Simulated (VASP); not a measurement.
Method: LDA (Ceperley-Alder, Perdew-Zunger), VASP's LDA PAW potentials (set 64) (plane waves; VASP).

The input files of a VASP run:

File KPOINTS:
```
Automatic mesh
0
Gamma
13 13 10
0 0 0
```

### INCAR
```
ALGO  =  Normal
EDIFF  =  1E-6
EDIFFG  =  -0.02
ENCUT  =  500
IBRION  =  2
ISIF  =  3
ISMEAR  =  1
LASPH  =  T
LCHARG  =  F
LMAXMIX  =  6
LREAL  =  F
LWAVE  =  F
NELM  =  100
NSW  =  40
PREC  =  Accurate
SIGMA  =  0.1
SYSTEM  =  CuAu
```

### POSCAR
```
CuAu
1.0
  2.7597368379   0.0000000000   0.0000000000
  0.0000000000   2.7597368379   0.0000000000
  0.0000000000   0.0000000000   3.6348997715
Cu Au
1 1
Cart
  0.0000000000   0.0000000000   0.0000000000
  1.3798684189   1.3798684189   1.8174498858
```

POTCAR, in this order: Cu Au (LDA.64 set). Program: vasp_std.

Unless said otherwise, spin-orbit coupling is left out, though it shifts the bands of the heavy elements here.

### Question
Estimate the energy per atom (σ→0) and band gap (on the k-mesh).

### Answer

```
Item                                                         Value
------------------------  ----------------------------------------
energy per atom (σ→0)                               -4.632 eV/atom
band gap (on the k-mesh)  none (metal, semimetal or under 0.01 eV)
```

OSZICAR:
```
...
       N       E                     dE             d eps       ncg     rms          rms(c)
DAV:   1    -0.926463944874E+01   -0.85017E-03   -0.13171E-02  5227   0.248E+00    0.214E-01
DAV:   2    -0.926410850838E+01    0.53094E-03   -0.57636E-03  5118   0.248E+00    0.109E-01
DAV:   3    -0.926387520944E+01    0.23330E-03   -0.23688E-03  5464   0.182E+00    0.835E-02
DAV:   4    -0.926383489105E+01    0.40318E-04   -0.12095E-04  6781   0.377E-01    0.423E-02
DAV:   5    -0.926382633895E+01    0.85521E-05   -0.32888E-05  7504   0.189E-01    0.937E-03
DAV:   6    -0.926382559628E+01    0.74268E-06   -0.31185E-06  3585   0.549E-02
   3 F= -.92638256E+01 E0= -.92638530E+01  d E =-.916238E-05
```

The compound is CuAu in the L1_0 structure. This run relaxes it. Symmetry was kept, so distortions that lower it aren't found.
